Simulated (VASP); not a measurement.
# Mg3C (P6/mmm) in VASP: a series of runs, part 3 of 3

VASP 6.6.1. Earlier steps stand in the parts before.

## Step 6: Single point, PBE (species swapped into the Li3N type (P6/mmm, No. 191))

INCAR

```
SYSTEM = Mg3C
PREC = Accurate
ENCUT = 520
EDIFF = 1E-6
ISMEAR = 0
SIGMA = 0.1
LREAL = .False.
LASPH = .True.
NELM = 60
ALGO = Normal
ISIF = 2
LWAVE = .False.
LCHARG = .False.
GGA = PE
NBANDS = 13
```

KPOINTS

```
regular mesh
0
Gamma
  6 6 4
  0 0 0
```

POSCAR

```
Mg3C
1.0
    4.1609737300      0.0000000000      0.0000000000
   -2.0804868600      3.6035089500      0.0000000000
    0.0000000000      0.0000000000      4.3914756500
Mg C
3 1
Direct
    0.0000000000      0.0000000000      0.5000000000
    0.3333333300      0.6666666700      0.0000000000
    0.6666666700      0.3333333300      0.0000000000
    0.0000000000      0.0000000000      0.0000000000
```

Potentials or basis: VASP PAW PBE potentials, release 64 (Mg, C).

Launch:

```sh
$ cat potpaw_PBE.64/Mg/POTCAR potpaw_PBE.64/C/POTCAR > POTCAR
$ mpirun -np 1 vasp_std > vasp.out
```

OUTCAR:

```text
SYSTEM = Mg3C
   PREC = Accurate
   ENCUT = 520
   EDIFF = 1E-6
   ISMEAR = 0
   LREAL = .False.
   LASPH = .True.
   NELM = 60
   ISIF = 2
   GGA = PE

 ion  position               nearest neighbor table
   1  0.000  0.000  0.500-   4 2.20   4 2.20   2 3.25   2 3.25   3 3.25   3 3.25   2 3.25   2 3.25
                             3 3.25   3 3.25   3 3.25   3 3.25   2 3.25   2 3.25
   2  0.333  0.667  0.000-   3 2.40   4 2.40   3 2.40   4 2.40   4 2.40   3 2.40   1 3.25   1 3.25
                             1 3.25   1 3.25   1 3.25   1 3.25
   3  0.667  0.333  0.000-   2 2.40   4 2.40   2 2.40   4 2.40   4 2.40   2 2.40   1 3.25   1 3.25
                             1 3.25   1 3.25   1 3.25   1 3.25
   4  0.000  0.000  0.000-   1 2.20   1 2.20   3 2.40   2 2.40   2 2.40   3 2.40   3 2.40   2 2.40

  LATTYP: Found a hexagonal cell.
 ALAT       =     4.1609737300
 C/A-ratio  =     1.0553961488

  Lattice vectors:

 A1 = (   4.1609737300,   0.0000000000,   0.0000000000)
 A2 = (  -2.0804868600,   3.6035089500,   0.0000000000)
 A3 = (   0.0000000000,   0.0000000000,   4.3914756500)

Analysis of symmetry for initial positions (statically):
=====================================================================
 Subroutine PRICEL returns:
 Original cell was already a primitive cell.

 Routine SETGRP: Setting up the symmetry group for a
 hexagonal supercell.

 Subroutine GETGRP returns: Found 24 space group operations
 (whereof 24 operations were pure point group operations)
 out of a pool of 24 trial point group operations.

The static configuration has the point symmetry D_6h.

Analysis of symmetry for dynamics (positions and initial velocities):
=====================================================================
 Subroutine PRICEL returns:
 Original cell was already a primitive cell.

 Routine SETGRP: Setting up the symmetry group for a
 hexagonal supercell.

 Subroutine GETGRP returns: Found 24 space group operations
 (whereof 24 operations were pure point group operations)
 out of a pool of 24 trial point group operations.

The dynamic configuration has the point symmetry D_6h.

 Subroutine INISYM returns: Found 24 space group operations
 (whereof 24 operations are pure point group operations),
 and found     1 'primitive' translations

----------------------------------------------------------------------------------------

                                     Primitive cell

  volume of cell :      65.8463

  direct lattice vectors                    reciprocal lattice vectors
     4.160973730  0.000000000  0.000000000     0.240328362  0.138753644  0.000000000
    -2.080486860  3.603508950  0.000000000     0.000000000  0.277507289  0.000000000
     0.000000000  0.000000000  4.391475650     0.000000000  0.000000000  0.227713889

  length of vectors
     4.160973730  4.160973723  4.391475650     0.277507289  0.277507289  0.227713889

  position of ions in fractional coordinates (direct lattice)
     0.000000000  0.000000000  0.500000000
     0.333333330  0.666666670  0.000000000
     0.666666670  0.333333330  0.000000000
     0.000000000  0.000000000  0.000000000

  ion indices of the primitive-cell ions
   primitive index   ion index
                 1           1
                 2           2
                 3           3
                 4           4

----------------------------------------------------------------------------------------

 KPOINTS: regular mesh

Automatic generation of k-mesh.
[... 51 lines left out ...]
   NGXF,Y,Z  is equivalent  to a cutoff of  25.57, 25.57, 27.26 a.u.
 SYSTEM =  Mg3C
   PREC   = accura    normal or accurate (medium, high low for compatibility)
   ISTART =      0    job   : 0-new  1-cont  2-samecut
   ICHARG =      2    charge: 1-file 2-atom 10-const
   ISPIN  =      1    spin polarized calculation?
   LNONCOLLINEAR =      F non collinear calculations
   LSORBIT =      F    spin-orbit coupling
   LASPH  =      T    aspherical Exc in radial PAW
   ENCUT  =  520.0 eV  38.22 Ry    6.18 a.u.   7.74  7.74  8.17*2*pi/ulx,y,z
   NELM   =     60;   NELMIN=  2; NELMDL= -5     # of ELM steps
   EDIFF  = 0.1E-05   stopping-criterion for ELM
   LREAL  =      F    real-space projection
   EDIFFG = 0.1E-04   stopping-criterion for IOM
   NSW    =      0    number of steps for IOM
   IBRION =     -1    ionic relax: 0-MD 1-quasi-New 2-CG
   NFREE  =      0    steps in history (QN), initial steepest desc. (CG)
   ISIF   =      2    stress and relaxation
   ISYM   =      2    0-nonsym 1-usesym 2-fastsym
   POTIM  = 0.5000    time-step for ionic-motion
   TEBEG  =    0.0;   TEEND  =   0.0 temperature during run
   PSTRESS=    0.0 pullay stress
   NELECT =      10.0000    total number of electrons
   NUPDOWN=      -1.0000    fix difference up-down
   EMIN   =  10.00;   EMAX   =-10.00  energy-range for DOS
   EFERMI =   0.00;   METHOD = LEGACY
   ISMEAR =     0;   SIGMA  =   0.10  broadening in eV -4-tet -1-fermi 0-gaus
   EFERMI_NEDOS =   21; number of points for ismear=-14 and -15
   IALGO  =     38    algorithm
   IMIX   =      4    mixing-type and parameters
     AMIX     =   0.40;   BMIX     =  1.00
     AMIX_MAG =   1.60;   BMIX_MAG =  1.00
  volume/ion in A,a.u.               =      16.46       111.09
  Fermi-wavevector in a.u.,A,eV,Ry     =   0.873436  1.650555 10.379757  0.762891
  Thomas-Fermi vector in A             =   1.992826
   LORBIT       =      0    0 simple, 1 ext, 2 COOP (PROOUT), +10 PAW based schemes
   GGA     = PE    functional components
   LHFCALC =     F    Hartree Fock is set to
   AEXX    =    0.0000 exact exchange contribution
   IVDW    =     0    specifies the selected vdW correction
   LEPSILON=     F    determine dielectric tensor
   LRPA    =     F    only Hartree local field effects (RPA)
 non-spin polarized calculation
 Gauss-broadening in eV      SIGMA  =   0.10
  energy-cutoff  :      520.00
  volume of cell :       65.85
 maximum number of plane-waves:      1804
 NGX is ok and might be reduce to    32
   NGX = 15   NGY = 15   NGZ = 17

 number of electron      10.0000000 magnetization

 Free energy of the ion-electron system (eV)
  ---------------------------------------------------
  ext. energy  EPLUGINS =         0.00000000
  ---------------------------------------------------
  free energy    TOTEN  =       -11.01854004 eV

  energy without entropy =      -11.01280625  energy(sigma->0) =      -11.01567315

 E-fermi :   3.8459     XC(G=0):  -9.2269

 val. band max:        3.7994615499   @ k =   0.3333   0.3333   0.2500
 cond. band min:       4.0922078579   @ k =   0.3333   0.0000   0.2500
 fundamental gap:      0.2927463080
 Fermi energy:         3.8458602370

 k-point     1 :       0.0000    0.0000    0.0000
  band No.  band energies     occupation
      1      -7.6351      2.00000
      2       0.6587      2.00000
      3       0.9135      2.00000
      4       1.3740      2.00000
      5       1.3740      2.00000
      6       6.2031      0.00000
      7       6.2031      0.00000
      8       6.2871      0.00000
      9       8.2527      0.00000
     10       9.6527      0.00000
     11      11.7806      0.00000
     12      11.7806      0.00000
     13      12.9473      0.00000
[... 306 lines left out ...]
  band No.  band energies     occupation
      1      -6.4287      2.00000
      2      -0.8329      2.00000
      3      -0.8329      2.00000
      4       0.1710      2.00000
      5       2.7867      2.00000
      6       2.7867      2.00000
      7       7.5846      0.00000
      8       7.5846      0.00000
      9       8.4252      0.00000
     10       8.4472      0.00000
     11      13.2883      0.00000
     12      13.2883      0.00000
     13      14.4304      0.00000

------------------------ aborting loop because EDIFF is reached ----------------------------------------

  FORCE on cell =-STRESS in cart. coord.  units (eV):
  Direction    XX          YY          ZZ          XY          YZ          ZX
  --------------------------------------------------------------------------------------
  -------------------------------------------------------------------------------------
  Total        2.7823296      2.7823296      0.3313641      0.0000000      0.0000000      0.0000000
  in kB       67.6999114     67.6999112      8.0627836      0.0000001      0.0000000      0.0000000
  external PRESSURE =      47.8208687 kB  Pullay stress =       0.0000000 kB

 VOLUME and BASIS-vectors are now :
 -----------------------------------------------------------------------------
  energy-cutoff  :      520.00
  volume of cell :       65.85
      direct lattice vectors                 reciprocal lattice vectors
     4.160973730  0.000000000  0.000000000     0.240328362  0.138753644  0.000000000
    -2.080486860  3.603508950  0.000000000     0.000000000  0.277507289  0.000000000
     0.000000000  0.000000000  4.391475650     0.000000000  0.000000000  0.227713889

 POSITION                                       TOTAL-FORCE (eV/Angst)
 -----------------------------------------------------------------------------------
      0.00000      0.00000      2.19574         0.000000      0.000000      0.000000
     -0.00000      2.40234      0.00000         0.000000     -0.000000      0.000000
      2.08049      1.20117      0.00000        -0.000000      0.000000      0.000000
      0.00000      0.00000      0.00000         0.000000      0.000000      0.000000
 -----------------------------------------------------------------------------------
    total drift:                                0.000000     -0.000000      0.000000

  FREE ENERGIE OF THE ION-ELECTRON SYSTEM (eV)
  ---------------------------------------------------
  free  energy   TOTEN  =       -11.0185400396 eV

  energy  without entropy=      -11.0128062534  energy(sigma->0) =      -11.01567315
```

stdout:

```text
POSCAR found type information on POSCAR MgC
 POSCAR found :  2 types and       4 ions
 scaLAPACK will be used
 LDA part: xc-table for (Slater+PW92), standard interpolation
 POSCAR, INCAR and KPOINTS ok, starting setup
 FFT: planning ... GRIDC
 FFT: planning ... GRID_SOFT
 FFT: planning ... GRID
 WAVECAR not read
 entering main loop
```

Run time: 9.2 s. Hardware: 1 thread of Intel Xeon 6975P-C (Granite Rapids), shared host; peak memory 0.19 GiB.

Results:

* Free energy: -11.0185 eV
* Pressure: 4.8 GPa
* Band gap on the k mesh: none (metal or under the smearing width)

Stress tensor (GPa, compression positive):
```
6.77 0.00 0.00
0.00 6.77 0.00
0.00 0.00 0.81
```

Levels at points of the mesh, in eV from the Fermi level:
```csv
k point,band 2,band 3,band 4,band 5,band 6,band 7,band 8,band 9
"(0.00, 0.00, 0.00)",-3.19,-2.93,-2.47,-2.47,2.36,2.36,2.44,4.41
"(0.50, 0.00, 0.00)",-6.04,-3.22,-2.38,-1.03,1.26,2.15,3.12,4.91
"(0.00, 0.00, 0.50)",-5.69,-2.34,-2.34,-0.26,1.02,3.13,3.13,5.49
"(0.50, 0.00, 0.50)",-5.41,-3.99,-2.99,-1.95,0.75,1.87,2.94,4.80
```

## Step 7: Overview

| task | cell | k mesh | cutoff (eV) | mesh quality | gap on the mesh (eV) | pressure (GPa) | relaxed volume (Å³/atom) |
| --- | --- | --- | --- | --- | --- | --- | --- |
| single point | species swapped into the Li3N type (P6/mmm, No. 191) | 12 × 12 × 12 | 520 | not flagged | none | -0.1 | - |
| relaxation of cell and atoms | relaxed from: species swapped into the Li3N type (P6/mmm, No. 191) | 12 × 12 × 12 | 600 | not flagged | none | 0.0 | 18.26 |
| single point | species swapped into the Li3N type (P6/mmm, No. 191) | 6 × 6 × 4 | 520 | coarse | none | 0.0 | - |
| relaxation of cell and atoms | relaxed from: species swapped into the Li3N type (P6/mmm, No. 191) | 6 × 6 × 4 | 600 | not flagged | none | 0.0 | 18.08 |
| single point | species swapped into the Li3N type (P6/mmm, No. 191) | 6 × 6 × 4 | 520 | not flagged | none | 4.8 | - |

Alike in all rows: level PBE; potentials or basis VASP PAW PBE potentials, release 64 (Mg, C); no spin polarisation; smearing gaussian 0.1 eV.

Caveats: some runs use coarse meshes.

Total energies depend on the potentials used, so only differences within one code and one set of settings carry meaning.
